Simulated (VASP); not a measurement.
All values below come from r2SCAN+rVV10, VASP's PBE PAW potentials (set 64) (plane waves; VASP 6.6.1).

The input files of a VASP run:

INCAR:
```
LCHARG  =  .False.
SYSTEM  =  MgSe
IBRION  =  2
LUSE_VDW  =  .True.
LREAL  =  .False.
NELM  =  100   # most electronic steps
PREC  =  Accurate
ALGO  =  Normal   # blocked Davidson
LMAXMIX  =  4   # l cut-off of mixed one-centre charges
CPARAM  =  0.0093
NSW  =  60
ISIF  =  3
LASPH  =  .True.   # aspherical one-centre terms
METAGGA  =  R2SCAN
EDIFFG  =  -0.01   # ionic stop
ISMEAR  =  0   # Gaussian
BPARAM  =  11.95
SIGMA  =  0.05   # width (eV)
EDIFF  =  1E-6
LWAVE  =  .False.
LMIXTAU  =  .True.
ENCUT  =  400   # plane-wave cut-off (eV)
```

### KPOINTS
```
Automatic mesh
0
Gamma
8 8 8
0 0 0
```

### POSCAR
```
MgSe
1
    0.0000000000     2.7255000000     2.7255000000
    2.7255000000     0.0000000000     2.7255000000
    2.7255000000     2.7255000000     0.0000000000
Mg Se
1 1
Direct
  0.0000000000   0.0000000000   0.0000000000
  0.5000000000   0.5000000000   0.5000000000
```

POTCAR, in this order: Mg Se (PBE.64 set). Program: vasp_std.

Output

**OSZICAR**
```
       N       E                     dE             d eps       ncg     rms          rms(c)
DAV:   1     0.103594422596E+02    0.10359E+02   -0.32503E+03   472   0.665E+02
DAV:   2    -0.214662709244E+02   -0.31826E+02   -0.30139E+02   624   0.101E+02
DAV:   3    -0.224612078881E+02   -0.99494E+00   -0.99494E+00   544   0.248E+01
DAV:   4    -0.224645431300E+02   -0.33352E-02   -0.33352E-02   760   0.169E+00
DAV:   5    -0.224645538558E+02   -0.10726E-04   -0.10726E-04   568   0.498E-02    0.340E+00
DAV:   6    -0.210972629064E+02    0.13673E+01   -0.96780E-01   552   0.673E+00    0.254E+00
DAV:   7    -0.209119556126E+02    0.18531E+00   -0.44273E-01   472   0.358E+00    0.761E-01
DAV:   8    -0.210812588819E+02   -0.16930E+00   -0.24450E-01   544   0.394E+00    0.652E-01
DAV:   9    -0.210697996638E+02    0.11459E-01   -0.51621E-02   488   0.204E+00    0.162E-01
DAV:  10    -0.210698264788E+02   -0.26815E-04   -0.18775E-04   712   0.141E-01    0.167E-01
DAV:  11    -0.211230061921E+02   -0.53180E-01   -0.17146E-02   496   0.120E+00    0.148E-01
DAV:  12    -0.211300376716E+02   -0.70315E-02   -0.54932E-03   568   0.884E-01    0.139E-01
DAV:  13    -0.211311201502E+02   -0.10825E-02   -0.97837E-04   464   0.230E-01    0.191E-01
DAV:  14    -0.211310790155E+02    0.41135E-04   -0.43331E-04   472   0.178E-01    0.201E-01
DAV:  15    -0.211311324436E+02   -0.53428E-04   -0.29455E-05   504   0.619E-02    0.198E-01
DAV:  16    -0.211311258278E+02    0.66158E-05   -0.82007E-07   648   0.128E-02    0.196E-01
DAV:  17    -0.211311387769E+02   -0.12949E-04   -0.71757E-06   464   0.344E-02    0.191E-01
DAV:  18    -0.211311375217E+02    0.12553E-05   -0.92287E-07   472   0.126E-02    0.190E-01
DAV:  19    -0.211311379409E+02   -0.41918E-06   -0.39746E-08   232   0.208E-03
   1 F= -.21131138E+02 E0= -.21131138E+02  d E =-.211311E+02
       N       E                     dE             d eps       ncg     rms          rms(c)
DAV:   1    -0.211320256138E+02   -0.88809E-03   -0.25702E-02   544   0.101E+00    0.194E-01
DAV:   2    -0.211308894401E+02    0.11362E-02   -0.33405E-03   504   0.336E-01    0.107E-01
DAV:   3    -0.211308654058E+02    0.24034E-04   -0.10260E-03   496   0.236E-01    0.890E-02
DAV:   4    -0.211308741949E+02   -0.87891E-05   -0.62041E-05   496   0.965E-02    0.554E-02
DAV:   5    -0.211308874231E+02   -0.13228E-04   -0.36237E-05   464   0.926E-02    0.794E-03
DAV:   6    -0.211308724856E+02    0.14937E-04   -0.41019E-05   464   0.900E-02    0.467E-03
DAV:   7    -0.211308987884E+02   -0.26303E-04   -0.69580E-06   480   0.275E-02    0.222E-03
DAV:   8    -0.211308997340E+02   -0.94563E-06   -0.25761E-07   240   0.617E-03
   2 F= -.21130900E+02 E0= -.21130900E+02  d E =0.238207E-03
       N       E                     dE             d eps       ncg     rms          rms(c)
DAV:   1    -0.211316786439E+02   -0.77986E-03   -0.12346E-02   544   0.694E-01    0.139E-01
DAV:   2    -0.211312460655E+02    0.43258E-03   -0.11244E-03   504   0.197E-01    0.516E-02
DAV:   3    -0.211312174245E+02    0.28641E-04   -0.33562E-04   496   0.122E-01    0.330E-02
DAV:   4    -0.211312098814E+02    0.75431E-05   -0.39122E-06   592   0.196E-02    0.281E-02
DAV:   5    -0.211312299104E+02   -0.20029E-04   -0.41940E-06   472   0.272E-02    0.666E-03
DAV:   6    -0.211311995013E+02    0.30409E-04   -0.50551E-06   464   0.325E-02    0.181E-03
DAV:   7    -0.211312015009E+02   -0.19997E-05   -0.78677E-08   232   0.274E-03    0.164E-03
DAV:   8    -0.211312062658E+02   -0.47649E-05   -0.29734E-07   240   0.752E-03    0.540E-04
DAV:   9    -0.211312080332E+02   -0.17673E-05   -0.39448E-08   232   0.196E-03    0.277E-04
DAV:  10    -0.211312079567E+02    0.76505E-07   -0.15006E-09   232   0.396E-04
   3 F= -.21131208E+02 E0= -.21131208E+02  d E =-.700158E-04
```

OUTCAR:
```
------------------------ aborting loop because EDIFF is reached ----------------------------------------
  FORCE on cell =-STRESS in cart. coord.  units (eV):
  Direction    XX          YY          ZZ          XY          YZ          ZX
  --------------------------------------------------------------------------------------
  Total        0.0179332      0.0179332      0.0179332      0.0000000     -0.0000000      0.0000000
  in kB        0.7111630      0.7111630      0.7111630      0.0000000     -0.0000000      0.0000000
  external PRESSURE =       0.7111630 kB  Pullay stress =       0.0000000 kB
  volume of cell :       40.40
      direct lattice vectors                 reciprocal lattice vectors
    -0.000000000  2.723474551  2.723474551    -0.183589011  0.183589011  0.183589011
     2.723474551  0.000000000  2.723474551     0.183589011 -0.183589011  0.183589011
     2.723474551  2.723474551  0.000000000     0.183589011  0.183589011 -0.183589011
 POSITION                                       TOTAL-FORCE (eV/Angst)
 -----------------------------------------------------------------------------------
      0.00000      0.00000      0.00000         0.000000      0.000000     -0.000000
      2.72347      2.72347      2.72347        -0.000000     -0.000000      0.000000
 -----------------------------------------------------------------------------------
    total drift:                                0.000000      0.000000      0.000000
  FREE ENERGIE OF THE ION-ELECTRON SYSTEM (eV)
  ---------------------------------------------------
  free  energy   TOTEN  =       -21.1312079567 eV

  energy  without entropy=      -21.1312079567  energy(sigma->0) =      -21.13120796

 reached required accuracy - stopping structural energy minimisation
```
(Selected blocks of OUTCAR.)

**CONTCAR**
```
MgSe
   1.00000000000000
    -0.0000000000000000    2.7234745505893003    2.7234745505893003
     2.7234745505893003    0.0000000000000000    2.7234745505893003
     2.7234745505893003    2.7234745505893003    0.0000000000000000
  Mg              Se
     1     1
Direct
     0.0000000000000000    0.0000000000000000    0.0000000000000000
     0.5000000000000000    0.5000000000000000    0.5000000000000000
```

The structure comes from a measured MgSe entry (Fm-3m) of the Crystallography Open Database, whose conditions weren't checked. This run relaxes it. Symmetry was kept, so distortions that lower it aren't found.
